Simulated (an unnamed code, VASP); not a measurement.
# Ca2TeS: VASP beside the unnamed code

```
CELL_PARAMETERS angstrom
2.12839 1.22883 7.01392
-2.12839 1.22883 7.01392
0.00000 -2.45765 7.01392
ATOMIC_POSITIONS crystal
S 0.00000 0.00000 0.00000
Te 0.50000 0.50000 0.50000
Ca 0.25833 0.25833 0.25833
Ca 0.74167 0.74167 0.74167
```

Alike in both runs: task single point; functional PBE; k mesh 6 × 6 × 6; no spin polarisation.

```csv
,VASP,unnamed code
version,VASP 6.6.1,unnamed code
potentials or method,"VASP PAW PBE potentials, release 64 (S, Te, Ca_sv)",plane waves
plane-wave cutoff (eV),520,420
occupations,"gaussian, width 0.01 eV",fixed
valence electrons in the cell,32,42
```

```tsv
	VASP	unnamed code	unnamed code less VASP
gap on the k mesh at the Fermi level (eV)	1.38	1.39	+0.010
pressure (GPa)	0.4	0.3	-0.10
largest component of the traceless stress (GPa)	0.06	0.06	-0.002
rms of the force components (eV/Å)	0.012	0.011	-0.0009
```

Atom by atom the forces differ by 0.001 eV/Å (rms over components). The two sets of potentials don't hold the same shells in valence.

Caveats: spin-orbit coupling is left out, which moves the levels of the heavy elements. A k mesh can miss the band edges. As with any semilocal functional, this PBE gap is likely too small.

Run times:

|  | VASP | unnamed code |
| --- | --- | --- |
| wall time | not given | 5.2 s |
| run on | 1 core | 4 threads |
| processor | Intel Xeon Platinum 8559C (Emerald Rapids) | not recorded |
| launch command | `mpirun -np 1 vasp_std > vasp.out` | `dft run input.yaml --threads 4 --pin off --max-ram 3686MiB --backend cpu --events-out ev --progress --plain --runs-dir out` |

Each run was timed once on a shared host, so it is rough. A run may also have computed things that aren't shown. The unnamed code was a development build. These times show the scale of the cost.
